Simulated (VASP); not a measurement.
All values below come from PBE GGA, VASP's PBE PAW potentials (set 64) (plane waves; VASP).

The input files of a VASP run:

**POSCAR**
```
Zn36O35
1.0
  9.8517776685   0.0000000000   0.0000000000
 -4.9258888341   8.5318886664   0.0000000000
  0.0000000000   0.0000000000  10.5949139258
Zn O
36 35
Cartesian
  1.6419613028   0.9479866816   2.6518539811
  0.0000000000   1.8959733632   0.0031254996
  1.6419613028   0.9479866816   7.9493109440
  0.0000000000   1.8959733632   5.3005824625
  0.0000000001   3.7919467264   2.6518539811
 -1.6419662286   4.7399419400   0.0031254996
  0.0000000001   3.7919467264   7.9493109440
 -1.6419662286   4.7399419400   5.3005824625
 -1.6419662286   6.6359153032   2.6518539811
 -3.2839275313   7.5839019848   0.0031254996
 -1.6419662286   6.6359153032   7.9493109440
 -3.2839275313   7.5839019848   5.3005824625
  4.9258937602   0.9479866816   2.6518539811
  3.2839226056   1.8959733632   0.0031254996
  4.9258937602   0.9479866816   7.9493109440
  3.3069609877   1.9258264417   5.3316255603
  3.3032370158   3.8176533070   2.6872515885
  1.6419563770   4.7399419400   0.0031254996
  3.2839324574   3.7919467264   7.9493109440
  1.6316858988   4.7886846199   5.2688083156
  1.6419662288   6.6359153032   2.6518539811
 -0.0000049258   7.5839019848   0.0031254996
  1.6419662288   6.6359153032   7.9493109440
 -0.0000049258   7.5839019848   5.3005824625
  8.2098163657   0.9479866816   2.6518539811
  6.5678550630   1.8959733632   0.0031254996
  8.2098163657   0.9479866816   7.9493109440
  6.5678550630   1.8959733632   5.3005824625
  6.5678550630   3.7919467264   2.6518539811
  4.9258888343   4.7399419400   0.0031254996
  6.5678550630   3.7919467264   7.9493109440
  4.9570007482   4.7385427102   5.3080200921
  4.9258888344   6.6359153032   2.6518539811
  3.2839275316   7.5839019848   0.0031254996
  4.9258888344   6.6359153032   7.9493109440
  3.2839275316   7.5839019848   5.3005824625
  1.6419613028   0.9479866816   4.6602788394
  0.0000000000   1.8959733632   2.0115503580
  1.6419613028   0.9479866816   9.9577358023
  0.0000000000   1.8959733632   7.3090073209
  0.0000000001   3.7919467264   4.6602788394
 -1.6419662286   4.7399419400   2.0115503580
  0.0000000001   3.7919467264   9.9577358023
 -1.6419662286   4.7399419400   7.3090073209
 -1.6419662286   6.6359153032   4.6602788394
 -3.2839275313   7.5839019848   2.0115503580
 -1.6419662286   6.6359153032   9.9577358023
 -3.2839275313   7.5839019848   7.3090073209
  4.9258937602   0.9479866816   4.6602788394
  3.2839226056   1.8959733632   2.0115503580
  4.9258937602   0.9479866816   9.9577358023
  3.2839226056   1.8959733632   7.3090073209
  1.6419563770   4.7399419400   2.0115503580
  3.2839324574   3.7919467264   9.9577358023
  1.6419563770   4.7399419400   7.3090073209
  1.6419662288   6.6359153032   4.6602788394
 -0.0000049258   7.5839019848   2.0115503580
  1.6419662288   6.6359153032   9.9577358023
 -0.0000049258   7.5839019848   7.3090073209
  8.2098163657   0.9479866816   4.6602788394
  6.5678550630   1.8959733632   2.0115503580
  8.2098163657   0.9479866816   9.9577358023
  6.5678550630   1.8959733632   7.3090073209
  6.5678550630   3.7919467264   4.6602788394
  4.9258888343   4.7399419400   2.0115503580
  6.5678550630   3.7919467264   9.9577358023
  4.9258888343   4.7399419400   7.3090073209
  4.9258888344   6.6359153032   4.6602788394
  3.2839275316   7.5839019848   2.0115503580
  4.9258888344   6.6359153032   9.9577358023
  3.2839275316   7.5839019848   7.3090073209
```

KPOINTS:
```
Automatic mesh
0
Gamma
1 1 1
0 0 0
```

INCAR:
```
! general
SYSTEM =Zn36O35
PREC   =Normal
ENCUT  =400
LREAL  =Auto
LASPH  =.TRUE.
ISYM   =0
NELECT =640.0

! electronic loop
EDIFF  =1E-5
NELM   =100
NELMIN =4
ALGO   =Fast
LMAXMIX=4

! smearing
ISMEAR =0
SIGMA  =0.05

! functional
GGA    =PE

! ions
IBRION =2
NSW    =60
ISIF   =2
EDIFFG =-0.03

! output
LWAVE  =.TRUE.
LCHARG =.FALSE.
```

POTCAR, in this order: Zn O (PBE.64 set). Program: vasp_gam.

The resulting files:

OSZICAR:
```
...
DAV:   1    -0.314896669394E+03   -0.49489E-02   -0.32394E+00   798   0.342E+00    0.266E-01
RMM:   2    -0.314901059600E+03   -0.43902E-02   -0.47727E-02   768   0.462E-01    0.190E-01
RMM:   3    -0.314901303700E+03   -0.24410E-03   -0.58227E-03   768   0.165E-01    0.102E-01
RMM:   4    -0.314901263996E+03    0.39704E-04   -0.65429E-04   771   0.605E-02    0.656E-02
RMM:   5    -0.314901240137E+03    0.23859E-04   -0.19255E-04   763   0.322E-02    0.284E-02
RMM:   6    -0.314901244991E+03   -0.48538E-05   -0.58107E-05   635   0.141E-02
  20 F= -.31490124E+03 E0= -.31490124E+03  d E =-.953392E-02
       N       E                     dE             d eps       ncg     rms          rms(c)
DAV:   1    -0.314891012372E+03    0.10228E-01   -0.12026E+01   798   0.660E+00    0.517E-01
RMM:   2    -0.314907413320E+03   -0.16401E-01   -0.17833E-01   768   0.896E-01    0.367E-01
RMM:   3    -0.314908346039E+03   -0.93272E-03   -0.21848E-02   768   0.321E-01    0.197E-01
RMM:   4    -0.314908205880E+03    0.14016E-03   -0.24776E-03   771   0.119E-01    0.126E-01
RMM:   5    -0.314908116600E+03    0.89280E-04   -0.71750E-04   768   0.630E-02    0.552E-02
RMM:   6    -0.314908134254E+03   -0.17654E-04   -0.22290E-04   765   0.274E-02    0.276E-02
RMM:   7    -0.314908126881E+03    0.73726E-05   -0.49696E-05   570   0.151E-02
  21 F= -.31490813E+03 E0= -.31490813E+03  d E =-.164158E-01
       N       E                     dE             d eps       ncg     rms          rms(c)
DAV:   1    -0.314909150811E+03   -0.10166E-02   -0.38899E+00   807   0.372E+00    0.264E-01
RMM:   2    -0.314914587292E+03   -0.54365E-02   -0.59151E-02   768   0.492E-01    0.160E-01
RMM:   3    -0.314914869626E+03   -0.28233E-03   -0.71414E-03   768   0.178E-01    0.933E-02
RMM:   4    -0.314914835135E+03    0.34491E-04   -0.76809E-04   772   0.641E-02    0.676E-02
RMM:   5    -0.314914801199E+03    0.33935E-04   -0.23240E-04   748   0.330E-02    0.218E-02
RMM:   6    -0.314914807246E+03   -0.60471E-05   -0.66117E-05   636   0.149E-02
  22 F= -.31491481E+03 E0= -.31491481E+03  d E =-.668037E-02
       N       E                     dE             d eps       ncg     rms          rms(c)
DAV:   1    -0.314894455474E+03    0.20346E-01   -0.17088E+01   798   0.780E+00    0.555E-01
RMM:   2    -0.314918306267E+03   -0.23851E-01   -0.25920E-01   768   0.103E+00    0.339E-01
RMM:   3    -0.314919501485E+03   -0.11952E-02   -0.30840E-02   768   0.373E-01    0.195E-01
RMM:   4    -0.314919353212E+03    0.14827E-03   -0.33915E-03   772   0.137E-01    0.144E-01
RMM:   5    -0.314919204426E+03    0.14879E-03   -0.10393E-03   768   0.700E-02    0.452E-02
RMM:   6    -0.314919230482E+03   -0.26055E-04   -0.29249E-04   766   0.313E-02    0.332E-02
RMM:   7    -0.314919222269E+03    0.82126E-05   -0.72392E-05   622   0.176E-02
  23 F= -.31491922E+03 E0= -.31491922E+03  d E =-.110954E-01
       N       E                     dE             d eps       ncg     rms          rms(c)
DAV:   1    -0.314914772581E+03    0.44579E-02   -0.59425E+00   789   0.463E+00    0.349E-01
RMM:   2    -0.314924624902E+03   -0.98523E-02   -0.10494E-01   768   0.658E-01    0.202E-01
RMM:   3    -0.314925219372E+03   -0.59447E-03   -0.12892E-02   768   0.243E-01    0.115E-01
RMM:   4    -0.314925193684E+03    0.25688E-04   -0.14091E-03   775   0.872E-02    0.892E-02
RMM:   5    -0.314925133767E+03    0.59917E-04   -0.37673E-04   767   0.434E-02    0.309E-02
RMM:   6    -0.314925145101E+03   -0.11334E-04   -0.11875E-04   716   0.197E-02    0.232E-02
RMM:   7    -0.314925140908E+03    0.41931E-05   -0.26924E-05   506   0.107E-02
  24 F= -.31492514E+03 E0= -.31492514E+03  d E =-.591864E-02
       N       E                     dE             d eps       ncg     rms          rms(c)
DAV:   1    -0.314922390224E+03    0.27549E-02   -0.24936E+00   807   0.300E+00    0.222E-01
RMM:   2    -0.314926542898E+03   -0.41527E-02   -0.44168E-02   768   0.427E-01    0.130E-01
RMM:   3    -0.314926788540E+03   -0.24564E-03   -0.54095E-03   768   0.158E-01    0.760E-02
RMM:   4    -0.314926775251E+03    0.13289E-04   -0.59453E-04   775   0.566E-02    0.586E-02
RMM:   5    -0.314926748304E+03    0.26947E-04   -0.16241E-04   728   0.283E-02    0.204E-02
RMM:   6    -0.314926753295E+03   -0.49912E-05   -0.51052E-05   600   0.129E-02
  25 F= -.31492675E+03 E0= -.31492675E+03  d E =-.753103E-02
       N       E                     dE             d eps       ncg     rms          rms(c)
DAV:   1    -0.314907637174E+03    0.19111E-01   -0.99676E+00   789   0.600E+00    0.459E-01
RMM:   2    -0.314924201709E+03   -0.16565E-01   -0.17659E-01   768   0.854E-01    0.262E-01
RMM:   3    -0.314925222023E+03   -0.10203E-02   -0.21784E-02   768   0.317E-01    0.148E-01
RMM:   4    -0.314925188673E+03    0.33350E-04   -0.24000E-03   776   0.115E-01    0.115E-01
RMM:   5    -0.314925090897E+03    0.97776E-04   -0.63062E-04   768   0.566E-02    0.396E-02
RMM:   6    -0.314925109806E+03   -0.18909E-04   -0.20270E-04   731   0.256E-02    0.293E-02
RMM:   7    -0.314925102928E+03    0.68777E-05   -0.44885E-05   545   0.138E-02
  26 F= -.31492510E+03 E0= -.31492510E+03  d E =-.588066E-02
       N       E                     dE             d eps       ncg     rms          rms(c)
DAV:   1    -0.314917471034E+03    0.76388E-02   -0.54809E+00   789   0.445E+00    0.347E-01
RMM:   2    -0.314926445992E+03   -0.89750E-02   -0.95951E-02   768   0.630E-01    0.193E-01
RMM:   3    -0.314927007825E+03   -0.56183E-03   -0.11817E-02   768   0.233E-01    0.104E-01
RMM:   4    -0.314926992787E+03    0.15038E-04   -0.12460E-03   775   0.817E-02    0.805E-02
RMM:   5    -0.314926945393E+03    0.47394E-04   -0.32375E-04   765   0.407E-02    0.270E-02
RMM:   6    -0.314926954443E+03   -0.90495E-05   -0.97244E-05   708   0.184E-02
  27 F= -.31492695E+03 E0= -.31492695E+03  d E =-.773217E-02
       N       E                     dE             d eps       ncg     rms          rms(c)
DAV:   1    -0.314925934073E+03    0.10113E-02   -0.28774E+00   789   0.324E+00    0.263E-01
RMM:   2    -0.314930363722E+03   -0.44296E-02   -0.48114E-02   768   0.459E-01    0.174E-01
RMM:   3    -0.314930621218E+03   -0.25750E-03   -0.58870E-03   768   0.167E-01    0.936E-02
RMM:   4    -0.314930588729E+03    0.32489E-04   -0.65713E-04   771   0.617E-02    0.632E-02
RMM:   5    -0.314930561101E+03    0.27629E-04   -0.18241E-04   759   0.321E-02    0.277E-02
RMM:   6    -0.314930565327E+03   -0.42268E-05   -0.61492E-05   648   0.143E-02
  28 F= -.31493057E+03 E0= -.31493057E+03  d E =-.361088E-02
       N       E                     dE             d eps       ncg     rms          rms(c)
DAV:   1    -0.314929528655E+03    0.10324E-02   -0.87734E-01   807   0.179E+00    0.149E-01
RMM:   2    -0.314930925785E+03   -0.13971E-02   -0.15147E-02   768   0.258E-01    0.990E-02
RMM:   3    -0.314931008393E+03   -0.82608E-04   -0.18613E-03   768   0.942E-02    0.538E-02
RMM:   4    -0.314930999869E+03    0.85234E-05   -0.21758E-04   766   0.357E-02    0.357E-02
RMM:   5    -0.314930991734E+03    0.81356E-05   -0.59090E-05   661   0.183E-02
  29 F= -.31493099E+03 E0= -.31493099E+03  d E =-.403729E-02
       N       E                     dE             d eps       ncg     rms          rms(c)
DAV:   1    -0.314929603924E+03    0.13959E-02   -0.14058E+00   780   0.227E+00    0.200E-01
RMM:   2    -0.314932110034E+03   -0.25061E-02   -0.27489E-02   768   0.348E-01    0.133E-01
RMM:   3    -0.314932258318E+03   -0.14828E-03   -0.34842E-03   768   0.128E-01    0.689E-02
RMM:   4    -0.314932240889E+03    0.17429E-04   -0.38323E-04   770   0.466E-02    0.505E-02
RMM:   5    -0.314932222816E+03    0.18073E-04   -0.11107E-04   731   0.244E-02    0.201E-02
RMM:   6    -0.314932224938E+03   -0.21222E-05   -0.37460E-05   549   0.110E-02
  30 F= -.31493222E+03 E0= -.31493222E+03  d E =-.123320E-02
```

### OUTCAR
```
------------------------ aborting loop because EDIFF is reached ----------------------------------------
  FORCE on cell =-STRESS in cart. coord.  units (eV):
  Direction    XX          YY          ZZ          XY          YZ          ZX
  --------------------------------------------------------------------------------------
  Total      -25.1582759    -25.3906774    -30.7770650     -0.2192888      0.0161935      0.0060873
  in kB      -45.2620525    -45.6801642    -55.3707709     -0.3945208      0.0291335      0.0109516
  external PRESSURE =     -48.7709958 kB  Pullay stress =       0.0000000 kB
  volume of cell :      890.55
      direct lattice vectors                 reciprocal lattice vectors
     9.851777669  0.000000000  0.000000000     0.101504524  0.058603671  0.000000000
    -4.925888834  8.531888666  0.000000000     0.000000000  0.117207343  0.000000000
     0.000000000  0.000000000 10.594913926     0.000000000  0.000000000  0.094384910
  FREE ENERGIE OF THE ION-ELECTRON SYSTEM (eV)
  ---------------------------------------------------
  free  energy   TOTEN  =      -314.9322249379 eV

  energy  without entropy=     -314.9322249379  energy(sigma->0) =     -314.93222494

 reached required accuracy - stopping structural energy minimisation
```
(Selected blocks of OUTCAR.)

File CONTCAR:
```
Zn36O35
   1.00000000000000
     9.8517776685000005    0.0000000000000000    0.0000000000000000
    -4.9258888341000002    8.5318886664000004    0.0000000000000000
     0.0000000000000000    0.0000000000000000   10.5949139258000002
  Zn              O
    36    35
Direct
     0.2206861495218960    0.1107951906324275    0.2475458033243273
     0.1096094031992323    0.2215329292783317    0.0013427252278603
     0.2173643688831264    0.1092497828951308    0.7539275144891895
     0.1089690464366489    0.2211573919745243    0.5021328029433195
     0.2206421155997478    0.4432978079071556    0.2476052623222884
     0.1120034812775806    0.5572147232882595    0.0015233707246589
     0.2172960072806537    0.4415837859271943    0.7539726832128043
     0.1109862527951790    0.5552733492220331    0.4991856580332476
     0.2223604018420919    0.7780214329127728    0.2495462588828463
     0.1120565362767612    0.8883277331095889    0.0013713347039653
     0.2224103563330927    0.7780019540196766    0.7503662475924465
     0.1110072238418034    0.8893996326454401    0.4991053011249093
     0.5568529113694333    0.1107910093916239    0.2474745709826053
     0.4418748955753450    0.2169717142989503    0.9954328419658381
     0.5588720004508446    0.1092567196925704    0.7540373973661764
     0.4209917858239743    0.1748853139334316    0.5161333422809380
     0.5557991219213014    0.4446198145712527    0.2042956198358009
     0.4418193827946686    0.5584280116988741    0.9953780633227926
     0.5556260300367102    0.4446335661352247    0.7531800086832362
     0.4206555487462665    0.5798852471444098    0.5159970396905131
     0.5568200274985066    0.7794133827321365    0.2474602200629135
     0.4431376068719409    0.8883556777048972    0.0014648054921413
     0.5587449499743469    0.7829311405261550    0.7540550450797829
     0.4452050330755561    0.8894072920016191    0.4991659012901702
     0.8889700661247043    0.1112381227071326    0.2502227964512825
     0.7788569816045056    0.2214704395716732    0.0012683393148008
     0.8891403891135129    0.1112939734541777    0.7510014955585417
     0.7791571878012095    0.2211602683114300    0.5021342757649909
     0.8895257222215994    0.4433507545806529    0.2475163364012899
     0.7833281255223841    0.5583658416701363    0.9953600351001123
     0.8911473672439619    0.4415997279351709    0.7539998930243463
     0.8257574494661336    0.5795205903568648    0.5161988476368019
     0.8894955704756555    0.7795711918695156    0.2475141335622713
     0.7788101996635142    0.8907745924672793    0.0013427664142233
     0.8910946110445407    0.7829785114624456    0.7540202126899873
     0.7792124792969412    0.8914303494501955    0.5021971290581230
     0.2228884458402647    0.1130939649334853    0.4381194214709041
     0.1109876803052806    0.2222490807826183    0.1903867660051868
     0.2208011053834868    0.1104209825374955    0.9407322670745062
     0.1116164445122085    0.2225289370337944    0.6896040777607088
     0.2225922928363977    0.4431556616585129    0.4381576306600924
     0.1115233956183577    0.5561856903003376    0.1908154526069843
     0.2206920304063860    0.4437646408572957    0.9407946214228703
     0.1111807876040379    0.5556103589995507    0.6876335983349019
     0.2224144669477637    0.7779829341461750    0.4399564425401946
     0.1114353844281185    0.8888672575007347    0.1906867822861259
     0.2224090010820911    0.7779307653987796    0.9387035531943450
     0.1111862641099918    0.8891901632252746    0.6875611327283643
     0.5573063241179385    0.1130269590560085    0.4380831602190114
     0.4436881440057326    0.2206594695147172    0.1889276114921522
     0.5564858092466317    0.1104971849921895    0.9408330838890352
     0.4446538947426456    0.2223303229158055    0.6931437661143349
     0.4436992513196315    0.5564308846373841    0.1888894646060616
     0.5556758527926411    0.4446115530291691    0.9433609586437071
     0.4445049179849074    0.5558006086796455    0.6929706594077637
     0.5573175899615467    0.7778981151823867    0.4380436017920805
     0.4441606220062154    0.8888016969542377    0.1907433507846264
     0.5565227473133176    0.7795597911131855    0.9408658809018492
     0.4448695570543208    0.8892257465225895    0.6876056290201312
     0.8891588544872702    0.1112756360717093    0.4395380516592154
     0.7779880058364659    0.2222835849510951    0.1903141086785476
     0.8891650181369892    0.1112754531702361    0.9391154553305153
     0.7778480525689653    0.2225428093680234    0.6896176567173476
     0.8873050407913363    0.4430428394086676    0.4381127295997885
     0.7796325517406442    0.5565586892564874    0.1889025376295096
     0.8899085870706623    0.4438086969372406    0.9407988368249077
     0.7779909789743918    0.5557455028641664    0.6931500592019749
     0.8872722263611690    0.7775302578479955    0.4381243999455749
     0.7779704842393278    0.8892051186750209    0.1904283507691373
     0.8899404663333820    0.7795558068787398    0.9408371812628228
     0.7778089368341121    0.8887808671188890    0.6896596398133231
```

OUTCAR:
```
 val. band max:        0.8981685715   @ k =   0.0000   0.0000   0.0000

 cond. band min:       1.4421599973   @ k =   0.0000   0.0000   0.0000


 Fermi energy:         1.1696811910

 k-point     1 :       0.0000    0.0000    0.0000
  band No.  band energies     occupation
      1     -17.0255      2.00000
      2     -16.7277      2.00000
      3     -16.7275      2.00000
      4     -16.7152      2.00000
      5     -16.6995      2.00000
      6     -16.6622      2.00000
      7     -16.6617      2.00000
      8     -16.5081      2.00000
      9     -16.4903      2.00000
     10     -16.4901      2.00000
     11     -16.4674      2.00000
     12     -16.4403      2.00000
     13     -16.4400      2.00000
     14     -16.4284      2.00000
     15     -16.3545      2.00000
     16     -16.3490      2.00000
     17     -16.3484      2.00000
     18     -16.3126      2.00000
     19     -16.2366      2.00000
     20     -16.2279      2.00000
     21     -16.2277      2.00000
     22     -16.2225      2.00000
     23     -16.2176      2.00000
     24     -16.2169      2.00000
     25     -16.2016      2.00000
     26     -16.1179      2.00000
     27     -16.1151      2.00000
     28     -16.1144      2.00000
     29     -16.0951      2.00000
     30     -16.0856      2.00000
     31     -16.0852      2.00000
     32     -16.0678      2.00000
     33     -16.0673      2.00000
     34     -16.0269      2.00000
     35     -16.0153      2.00000
     36      -5.3739      2.00000
     37      -5.3329      2.00000
     38      -5.3324      2.00000
     39      -5.3142      2.00000
     40      -5.2472      2.00000
     41      -5.2470      2.00000
     42      -5.2017      2.00000
     43      -5.2015      2.00000
     44      -5.1979      2.00000
     45      -5.1972      2.00000
     46      -5.1645      2.00000
     47      -5.1375      2.00000
     48      -5.0713      2.00000
     49      -5.0711      2.00000
     50      -5.0530      2.00000
     51      -5.0218      2.00000
...
```

At this cut-off the stress carries a Pulay error, which pulls relaxed volumes low. The cell is charged, with a uniform compensating background. The supercell is sampled at Γ alone, which is coarse: total energies, pressure and levels can be off, energies of defects by several tenths of an eV.

The cell is a supercell of wurtzite ZnO with one oxygen atom removed (an oxygen vacancy), charge +2, relaxed at fixed lattice vectors. The run is not spin-polarised, so no state with unpaired spins was tried.
